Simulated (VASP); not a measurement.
# NaSc3 (Pm-3m) in VASP: further runs

NaSc3 is run at these levels: PBEsol; tasks: single point, relaxation of cell and atoms.

Program: VASP 6.6.1. These are calculated values, not measurements. Logs are shortened: lines on timing, memory, paths and dates and some standing lists are left out, and cuts for length are marked.

### Step 1. The cell of the first run

The structure is cubic, space group Pm-3m (No. 221). The conventional cell has a = 4.650 Å, b = 4.650 Å, c = 4.650 Å, α = 90.00°, β = 90.00°, γ = 90.00°. Sc (site symmetry 4/mmm) has 8 Sc at 3.29 Å and 4 Na at 3.29 Å within 4.3 Å. Within 4.3 Å of Na (site symmetry m-3m) lie 12 Sc at 3.29 Å.

### Step 2. Single point, PBEsol

Input file INCAR:

```
SYSTEM = NaSc3
  PREC = Accurate
  ENCUT = 520
  EDIFF = 1E-6
  ISMEAR = 1
  SIGMA = 0.05
  LREAL = .FALSE.
  LASPH = .TRUE.
  NELM = 100
  ALGO = Normal
  ISIF = 2
  LWAVE = .FALSE.
  LCHARG = .FALSE.
  GGA = PS
  NBANDS = 28
```

Input file KPOINTS:

```
Automatic mesh
0
G
  5 5 5
  0 0 0
```

Input file POSCAR:

```
NaSc3
1.0
    4.6500272114      0.0000000000      0.0000000000
    0.0000000000      4.6500272114      0.0000000000
    0.0000000000      0.0000000000      4.6500272114
Sc Na
3 1
Direct
    0.0000000000      0.0000000000      0.0000000000
    0.0000000000      0.5000000000      0.5000000000
    0.5000000000      0.0000000000      0.5000000000
    0.5000000000      0.5000000000      0.0000000000
```

Potentials or basis: VASP PAW PBE potentials, release 64 (Sc_sv, Na_pv).

The run is started by

```sh
$ cat potpaw_PBE.64/Sc_sv/POTCAR potpaw_PBE.64/Na_pv/POTCAR > POTCAR
$ mpirun -np 1 vasp_std > vasp.out
```

OUTCAR:

```text
SYSTEM = NaSc3
   PREC = Accurate
   ENCUT = 520
   EDIFF = 1E-6
   ISMEAR = 1
   LREAL = .FALSE.
   LASPH = .TRUE.
   NELM = 100
   ISIF = 2
   GGA = PS

 ion  position               nearest neighbor table
   1  0.000  0.000  0.000-   2 3.29   3 3.29   2 3.29   3 3.29   2 3.29   2 3.29   3 3.29   3 3.29

   2  0.000  0.500  0.500-   1 3.29   3 3.29   1 3.29   1 3.29   3 3.29   1 3.29   3 3.29   3 3.29

   3  0.500  0.000  0.500-   1 3.29   2 3.29   1 3.29   2 3.29   1 3.29   2 3.29   1 3.29   2 3.29

   4  0.500  0.500  0.000-

  LATTYP: Found a simple cubic cell.
 ALAT       =     4.6500272114

  Lattice vectors:

 A1 = (   4.6500272114,   0.0000000000,   0.0000000000)
 A2 = (   0.0000000000,   4.6500272114,   0.0000000000)
 A3 = (   0.0000000000,   0.0000000000,   4.6500272114)

Analysis of symmetry for initial positions (statically):
=====================================================================
 Subroutine PRICEL returns:
 Original cell was already a primitive cell.

 Routine SETGRP: Setting up the symmetry group for a
 simple cubic supercell.

 Subroutine GETGRP returns: Found 48 space group operations
 (whereof 16 operations were pure point group operations)
 out of a pool of 48 trial point group operations.

The static configuration has the point symmetry D_4h.
 The point group associated with its full space group is O_h .

Analysis of symmetry for dynamics (positions and initial velocities):
=====================================================================
 Subroutine PRICEL returns:
 Original cell was already a primitive cell.

 Routine SETGRP: Setting up the symmetry group for a
 simple cubic supercell.

 Subroutine GETGRP returns: Found 48 space group operations
 (whereof 16 operations were pure point group operations)
 out of a pool of 48 trial point group operations.

The dynamic configuration has the point symmetry D_4h.
 The point group associated with its full space group is O_h .

 Subroutine INISYM returns: Found 48 space group operations
 (whereof 16 operations are pure point group operations),
 and found     1 'primitive' translations

----------------------------------------------------------------------------------------

                                     Primitive cell

  volume of cell :     100.5464

  direct lattice vectors                    reciprocal lattice vectors
     4.650027211  0.000000000  0.000000000     0.215052505  0.000000000  0.000000000
     0.000000000  4.650027211  0.000000000     0.000000000  0.215052505  0.000000000
     0.000000000  0.000000000  4.650027211     0.000000000  0.000000000  0.215052505

  length of vectors
     4.650027211  4.650027211  4.650027211     0.215052505  0.215052505  0.215052505

  position of ions in fractional coordinates (direct lattice)
     0.000000000  0.000000000  0.000000000
     0.000000000  0.500000000  0.500000000
     0.500000000  0.000000000  0.500000000
     0.500000000  0.500000000  0.000000000

  ion indices of the primitive-cell ions
   primitive index   ion index
                 1           1
                 2           2
                 3           3
                 4           4

----------------------------------------------------------------------------------------

 KPOINTS: Automatic mesh

Automatic generation of k-mesh.
 Grid dimensions read from file:
 generate k-points for:    5    5    5

 Generating k-lattice:

  Cartesian coordinates                     Fractional coordinates (reciprocal lattice)
     0.043010501  0.000000000  0.000000000     0.200000000  0.000000000  0.000000000
     0.000000000  0.043010501  0.000000000     0.000000000  0.200000000  0.000000000
     0.000000000  0.000000000  0.043010501     0.000000000  0.000000000  0.200000000

  Length of vectors
     0.043010501  0.043010501  0.043010501

  Shift w.r.t. Gamma in fractional coordinates (k-lattice)
     0.000000000  0.000000000  0.000000000

 Subroutine IBZKPT returns following result:
 ===========================================

 Found     10 irreducible k-points:

 Following reciprocal coordinates:
            Coordinates               Weight
  0.000000  0.000000  0.000000      1.000000
  0.200000  0.000000  0.000000      6.000000
  0.400000  0.000000  0.000000      6.000000
  0.200000  0.200000  0.000000     12.000000
  0.400000  0.200000  0.000000     24.000000
  0.400000  0.400000  0.000000     12.000000
  0.200000  0.200000  0.200000      8.000000
  0.400000  0.200000  0.200000     24.000000
  0.400000  0.400000  0.200000     24.000000
  0.400000  0.400000  0.400000      8.000000
   k-points           NKPTS =     10   k-points in BZ     NKDIM =     10   number of bands    NBANDS=     28
   number of dos      NEDOS =    301   number of ions     NIONS =      4
   total plane-waves  NPLWV =  46656
   dimension x,y,z NGX =    36 NGY =   36 NGZ =   36
   dimension x,y,z NGXF=    72 NGYF=   72 NGZF=   72
   ions per type =               3   1
   NGX,Y,Z   is equivalent  to a cutoff of  12.87, 12.87, 12.87 a.u.
   NGXF,Y,Z  is equivalent  to a cutoff of  25.74, 25.74, 25.74 a.u.
 SYSTEM =  NaSc3
   PREC   = accura    normal or accurate (medium, high low for compatibility)
   ISTART =      0    job   : 0-new  1-cont  2-samecut
   ICHARG =      2    charge: 1-file 2-atom 10-const
   ISPIN  =      1    spin polarized calculation?
   LNONCOLLINEAR =      F non collinear calculations
   LSORBIT =      F    spin-orbit coupling
   LASPH  =      T    aspherical Exc in radial PAW
   ENCUT  =  520.0 eV  38.22 Ry    6.18 a.u.   8.65  8.65  8.65*2*pi/ulx,y,z
   NELM   =    100;   NELMIN=  2; NELMDL= -5     # of ELM steps
   EDIFF  = 0.1E-05   stopping-criterion for ELM
   LREAL  =      F    real-space projection
   EDIFFG = 0.1E-04   stopping-criterion for IOM
   NSW    =      0    number of steps for IOM
   IBRION =     -1    ionic relax: 0-MD 1-quasi-New 2-CG
   NFREE  =      0    steps in history (QN), initial steepest desc. (CG)
   ISIF   =      2    stress and relaxation
   ISYM   =      2    0-nonsym 1-usesym 2-fastsym
   POTIM  = 0.5000    time-step for ionic-motion
   TEBEG  =    0.0;   TEEND  =   0.0 temperature during run
   PSTRESS=    0.0 pullay stress
   NELECT =      40.0000    total number of electrons
   NUPDOWN=      -1.0000    fix difference up-down
   EMIN   =  10.00;   EMAX   =-10.00  energy-range for DOS
   EFERMI =   0.00;   METHOD = LEGACY
   ISMEAR =     1;   SIGMA  =   0.05  broadening in eV -4-tet -1-fermi 0-gaus
   EFERMI_NEDOS =   21; number of points for ismear=-14 and -15
   IALGO  =     38    algorithm
   IMIX   =      4    mixing-type and parameters
     AMIX     =   0.40;   BMIX     =  1.00
     AMIX_MAG =   1.60;   BMIX_MAG =  1.00
  volume/ion in A,a.u.               =      25.14       169.63
  Fermi-wavevector in a.u.,A,eV,Ry     =   1.204036  2.275297 19.724390  1.449702
  Thomas-Fermi vector in A             =   2.339772
   LORBIT       =      0    0 simple, 1 ext, 2 COOP (PROOUT), +10 PAW based schemes
   GGA     = PS    functional components
   LHFCALC =     F    Hartree Fock is set to
   AEXX    =    0.0000 exact exchange contribution
   IVDW    =     0    specifies the selected vdW correction
   LEPSILON=     F    determine dielectric tensor
   LRPA    =     F    only Hartree local field effects (RPA)
 non-spin polarized calculation
 Methfessel and Paxton  Order N= 1 SIGMA  =   0.05
  energy-cutoff  :      520.00
  volume of cell :      100.55
 maximum number of plane-waves:      2721
 NGX is ok and might be reduce to    36
   NGX = 17   NGY = 17   NGZ = 17

 number of electron      40.0000001 magnetization

 Free energy of the ion-electron system (eV)
  ---------------------------------------------------
  ext. energy  EPLUGINS =         0.00000000
  ---------------------------------------------------
  free energy    TOTEN  =       -19.48438748 eV

  energy without entropy =      -19.48709199  energy(sigma->0) =      -19.48528899

 E-fermi :   3.0716     XC(G=0):  -9.3910

 val. band max:        3.0520745073   @ k =   0.4000   0.4000   0.4000
 cond. band min:       3.0896719836   @ k =   0.4000   0.0000   0.0000
 fundamental gap:      0.0375974763
 Fermi energy:         3.0715850268

 k-point     1 :       0.0000    0.0000    0.0000
  band No.  band energies     occupation
      1     -46.5497      2.00000
      2     -46.4951      2.00000
      3     -46.4951      2.00000
      4     -25.3640      2.00000
      5     -25.3640      2.00000
      6     -25.3640      2.00000
[... 20 lines left out ...]
     27       5.0916      0.00000
     28       5.0916      0.00000

 k-point     2 :       0.2000    0.0000    0.0000
  band No.  band energies     occupation
      1     -46.5451      2.00000
      2     -46.4996      2.00000
      3     -46.4950      2.00000
      4     -25.3510      2.00000
      5     -25.3510      2.00000
      6     -25.3453      2.00000
[... 20 lines left out ...]
     27       5.3546      0.00000
     28       5.3551      0.00000

 k-point     3 :       0.4000    0.0000    0.0000
  band No.  band energies     occupation
      1     -46.5344      2.00000
      2     -46.5102      2.00000
      3     -46.4950      2.00000
      4     -25.3234      2.00000
      5     -25.3234      2.00000
      6     -25.3042      2.00000
[... 20 lines left out ...]
     27       5.0516      0.00000
     28       5.2653      0.00000

 k-point     4 :       0.2000    0.2000    0.0000
  band No.  band energies     occupation
      1     -46.5408      2.00000
      2     -46.5013      2.00000
      3     -46.4975      2.00000
      4     -25.3581      2.00000
      5     -25.3381      2.00000
      6     -25.3176      2.00000
[... 144 lines left out ...]
     27       5.0916      0.00000
     28       5.1003      0.00000

 k-point     9 :       0.4000    0.4000    0.2000
  band No.  band energies     occupation
      1     -46.5204      2.00000
      2     -46.5113      2.00000
      3     -46.5074      2.00000
      4     -25.3710      2.00000
      5     -25.3460      2.00000
      6     -25.3312      2.00000
[... 20 lines left out ...]
     27       5.0045      0.00000
     28       5.1468      0.00000

 k-point    10 :       0.4000    0.4000    0.4000
  band No.  band energies     occupation
      1     -46.5165      2.00000
      2     -46.5112      2.00000
      3     -46.5112      2.00000
      4     -25.3778      2.00000
      5     -25.3681      2.00000
      6     -25.3681      2.00000
[... 20 lines left out ...]
     27       5.1247      0.00000
     28       5.1313      0.00000

------------------------ aborting loop because EDIFF is reached ----------------------------------------

  FORCE on cell =-STRESS in cart. coord.  units (eV):
  Direction    XX          YY          ZZ          XY          YZ          ZX
  --------------------------------------------------------------------------------------
  -------------------------------------------------------------------------------------
  Total       -0.0007226     -0.0007226     -0.0007226      0.0000000      0.0000000      0.0000000
  in kB       -0.0115144     -0.0115144     -0.0115144      0.0000000      0.0000000      0.0000000
  external PRESSURE =      -0.0115144 kB  Pullay stress =       0.0000000 kB

 VOLUME and BASIS-vectors are now :
 -----------------------------------------------------------------------------
  energy-cutoff  :      520.00
  volume of cell :      100.55
      direct lattice vectors                 reciprocal lattice vectors
     4.650027211  0.000000000  0.000000000     0.215052505  0.000000000  0.000000000
     0.000000000  4.650027211  0.000000000     0.000000000  0.215052505  0.000000000
     0.000000000  0.000000000  4.650027211     0.000000000  0.000000000  0.215052505

 POSITION                                       TOTAL-FORCE (eV/Angst)
 -----------------------------------------------------------------------------------
      0.00000      0.00000      0.00000         0.000000      0.000000      0.000000
      0.00000      2.32501      2.32501         0.000000      0.000000      0.000000
      2.32501      0.00000      2.32501         0.000000      0.000000      0.000000
      2.32501      2.32501      0.00000         0.000000      0.000000      0.000000
 -----------------------------------------------------------------------------------
    total drift:                                0.000000      0.000000      0.000000

  FREE ENERGIE OF THE ION-ELECTRON SYSTEM (eV)
  ---------------------------------------------------
  free  energy   TOTEN  =       -19.4843874844 eV

  energy  without entropy=      -19.4870919938  energy(sigma->0) =      -19.48528899
```

Run time: 11 s. Hardware: 1 thread of Intel Xeon 6975P-C (Granite Rapids), shared host; peak memory 0.2 GiB.

What came out:

| Item | Value |
| --- | --- |
| Free energy | -19.4844 eV |
| Pressure | 0.0 GPa |
| Band gap on the k mesh | zero (bands 20 and 21 overlap by 0.33 eV) |

Caveat: the PAW data sets were made with another functional, which shifts forces and pressure a little.

### Step 3. Single point, PBEsol

This run uses another cell than the first one, of 25.01 Å³/atom.

Input file INCAR:

```
ALGO = Normal
EDIFF = 1E-6
ENCUT = 520
GGA = PS
ISIF = 2
ISMEAR = 1
LASPH = True
LCHARG = False
LREAL = False
LWAVE = False
NBANDS = 28
NELM = 80
PREC = Accurate
SIGMA = 0.05
```

Input file KPOINTS:

```
k-points
0
Gamma
  6 6 6
```

Input file POSCAR:

```
NaSc3
1.0
    4.6422051921      0.0000000000      0.0000000000
    0.0000000000      4.6422051921      0.0000000000
    0.0000000000      0.0000000000      4.6422051921
Sc Na
3 1
Direct
    0.0000000000      0.0000000000      0.0000000000
    0.0000000000      0.5000000000      0.5000000000
    0.5000000000      0.0000000000      0.5000000000
    0.5000000000      0.5000000000      0.0000000000
```

Potentials or basis: VASP PAW PBE potentials, release 64 (Sc_sv, Na_pv).

The run is started by

```sh
$ cat potpaw_PBE.64/Sc_sv/POTCAR potpaw_PBE.64/Na_pv/POTCAR > POTCAR
$ mpirun -np 1 vasp_std > vasp.out
```

Wall time 18 s (1 thread of Intel Xeon 6975P-C (Granite Rapids), shared host); peak memory 0.21 GiB.

The run converged. Its results:

```yaml
Free_energy: -19.4844 eV
Pressure: 0.0 GPa
Band_gap_on_the_k_mesh: zero (bands 20 and 21 overlap by 0.39 eV)
```

Levels at points of the mesh, in eV from the Fermi level:
| k point | band 18 | band 19 | band 20 | band 21 | band 22 | band 23 |
| --- | --- | --- | --- | --- | --- | --- |
| (0.00, 0.00, 0.00) | -0.78 | -0.78 | -0.24 | -0.24 | -0.24 | 1.94 |
| (0.50, 0.00, 0.00) | -0.74 | 0.12 | 0.12 | 0.12 | 0.27 | 0.74 |
| (0.50, 0.50, 0.00) | -1.57 | -1.40 | 0.15 | 0.27 | 0.52 | 0.52 |
| (0.50, 0.50, 0.50) | -1.36 | -1.36 | 0.13 | 0.32 | 0.32 | 0.32 |

Caveat: the PAW data sets were made with another functional, which shifts forces and pressure a little.

[end of part 1 of 2]

The gap in the log of VASP goes by the Fermi energy; the results here count the filled bands.